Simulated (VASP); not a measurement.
All values below come from PBEsol GGA, VASP's PBE PAW potentials (set 64) (plane waves; VASP).

VASP ran on this input.

File POSCAR:
```
PbI2
4.7266230
  1.0000000000   0.0000000000   0.0000000000
 -0.5000001058   0.8660254901   0.0000000000
  0.0000000000   0.0000000000   1.5732752538
Pb I
1 2
Cart
  0.0000000000   0.0000000000   0.0000000000
  0.5000004647   0.2886748747   1.1657182993
 -0.0000005705   0.5773506154   0.4075569545
```

INCAR:
```
SYSTEM = PbI2
PREC = Accurate; ENCUT = 300; LREAL = F
LASPH = T
EDIFF = 1E-6; NELM = 100; ALGO = Normal
LMAXMIX = 4
ISMEAR = -1; SIGMA = 0.05
GGA = PS
ISIF = 2
LWAVE = F; LCHARG = F
```

**KPOINTS**
```
Automatic
0
gamma
4 4 2
0 0 0
```

POTCAR, in this order: Pb_d I (PBE.64 set). Program: vasp_std.

Output

**OUTCAR**
```
 ion  position               nearest neighbor table
   1  0.000  0.000  0.000-   2 3.34   3 3.34   2 3.34   3 3.34   2 3.34   3 3.34
   2  0.667  0.333  0.741-   1 3.34   1 3.34   1 3.34
   3  0.333  0.667  0.259-   1 3.34   1 3.34   1 3.34
  LATTYP: Found a hexagonal cell.
 ALAT       =     4.7266230000
 C/A-ratio  =     1.5732752538
 Subroutine PRICEL returns:
 Original cell was already a primitive cell.
 Subroutine GETGRP returns: Found 12 space group operations
The static configuration has the point symmetry D_3d.
The dynamic configuration has the point symmetry D_3d.
 Subroutine INISYM returns: Found 12 space group operations
 Subroutine IBZKPT returns following result:
 Found      8 irreducible k-points:

 Following reciprocal coordinates:
            Coordinates               Weight
  0.000000  0.000000  0.000000      1.000000
  0.250000 -0.000000  0.000000      6.000000
  0.500000 -0.000000  0.000000      3.000000
  0.250000  0.250000  0.000000      6.000000
  0.000000  0.000000  0.500000      1.000000
  0.250000 -0.000000  0.500000      6.000000
  0.500000 -0.000000  0.500000      3.000000
  0.250000  0.250000  0.500000      6.000000
   k-points           NKPTS =      8   k-points in BZ     NKDIM =      8   number of bands    NBANDS=     18
   number of dos      NEDOS =    301   number of ions     NIONS =      3
   total plane-waves  NPLWV =  32928
   dimension x,y,z NGX =    28 NGY =   28 NGZ =   42
   dimension x,y,z NGXF=    56 NGYF=   56 NGZF=   84
   ions per type =               1   2
   PREC   = accura    normal or accurate (medium, high low for compatibility)
   ISTART =      0    job   : 0-new  1-cont  2-samecut
   ICHARG =      2    charge: 1-file 2-atom 10-const
   ISPIN  =      1    spin polarized calculation?
   LNONCOLLINEAR =      F non collinear calculations
   LSORBIT =      F    spin-orbit coupling
   INIWAV =      1    electr: 0-lowe 1-rand  2-diag
   ENCUT  =  300.0 eV  22.05 Ry    4.70 a.u.   6.68  6.68 10.50*2*pi/ulx,y,z
...
```

### OSZICAR
```
       N       E                     dE             d eps       ncg     rms          rms(c)
DAV:   1     0.190040722680E+03    0.19004E+03   -0.86653E+03   288   0.867E+02
DAV:   2     0.588761901819E+01   -0.18415E+03   -0.18078E+03   358   0.282E+02
DAV:   3    -0.907806588051E+01   -0.14966E+02   -0.14899E+02   360   0.848E+01
DAV:   4    -0.947126304687E+01   -0.39320E+00   -0.39287E+00   386   0.190E+01
DAV:   5    -0.947662451426E+01   -0.53615E-02   -0.53604E-02   350   0.166E+00    0.302E+00
DAV:   6    -0.921987999061E+01    0.25674E+00   -0.65577E-01   354   0.519E+00    0.198E+00
DAV:   7    -0.920556470187E+01    0.14315E-01   -0.19755E-01   326   0.217E+00    0.976E-01
DAV:   8    -0.920701785578E+01   -0.14532E-02   -0.26754E-02   308   0.145E+00    0.194E-01
DAV:   9    -0.920668700878E+01    0.33085E-03   -0.57093E-03   326   0.528E-01    0.928E-02
DAV:  10    -0.920677082253E+01   -0.83814E-04   -0.54006E-04   298   0.184E-01    0.293E-02
DAV:  11    -0.920679038301E+01   -0.19560E-04   -0.59133E-05   310   0.458E-02    0.152E-02
DAV:  12    -0.920679033586E+01    0.47150E-07   -0.10652E-05   352   0.202E-02    0.552E-03
DAV:  13    -0.920679049883E+01   -0.16297E-06   -0.77408E-07   188   0.477E-03
   1 F= -.92067905E+01 E0= -.92067905E+01  d E =-.384296E-10
```

OUTCAR:
```
------------------------ aborting loop because EDIFF is reached ----------------------------------------
  FORCE on cell =-STRESS in cart. coord.  units (eV):
  Direction    XX          YY          ZZ          XY          YZ          ZX
  --------------------------------------------------------------------------------------
  Total       -2.2109753     -2.2109757     -2.1875671      0.0000003      0.0000000     -0.0000000
  in kB      -24.6210287    -24.6210336    -24.3603591      0.0000030      0.0000000     -0.0000000
  external PRESSURE =     -24.5341405 kB  Pullay stress =       0.0000000 kB
  volume of cell :      143.88
      direct lattice vectors                 reciprocal lattice vectors
     4.726623000  0.000000000  0.000000000     0.211567540  0.122148590  0.000000000
    -2.363312000  4.093376000  0.000000000     0.000000000  0.244297128  0.000000000
     0.000000000  0.000000000  7.436279000     0.000000000  0.000000000  0.134475858
  FREE ENERGIE OF THE ION-ELECTRON SYSTEM (eV)
  ---------------------------------------------------
  free  energy   TOTEN  =        -9.2067904988 eV

  energy  without entropy=       -9.2067904988  energy(sigma->0) =       -9.20679050
```
(Selected blocks of OUTCAR.)

At this cut-off the stress carries a Pulay error, which pulls relaxed volumes low.

The structure comes from a computed database's PbI2 entry; how it stands against other phases isn't given here. The cell was not relaxed at this level. The k-mesh is coarse (spacing up to 0.42 per Å, 2π included), so the numbers may not be converged in it. The run is one of a series of settings (KPOINTS 4×4×2 Γ-centred mesh against the base run), some of them coarse on purpose.
